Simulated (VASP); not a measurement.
**LaYN2 (ordered alloy on wurtzite lattice): gaps by functional in VASP**

```xyz
4
Lattice="4.0516 0.0000 0.0000 -2.0258 3.5087 0.0000 0.0000 0.0000 5.5434" Properties=species:S:1:pos:R:3 pbc="T T T"
Y     0.0000    2.3392   -0.1289
La    2.0258    1.1696    2.5769
N     0.0000    2.3392    2.1253
N     2.0258    1.1696    5.1277
```

All runs share this cell. Band v is the last that the valence electrons fill when counted band by band, and c is the next. A negative gap between them is a band overlap, as in a metal.

```csv
level,gap (eV),least direct gap (eV),pressure (GPa)
PBE,1.83,1.93,0.4
LDA,1.73,1.82,-5.2
PBEsol,1.74,1.84,-2.9
```

Cost: 3 timed runs behind this (inputs of 4 atoms) needed 4 to 4.8 min of wall time each, on one MPI rank of Intel Xeon Platinum 8488C. The hosts were shared with other jobs.
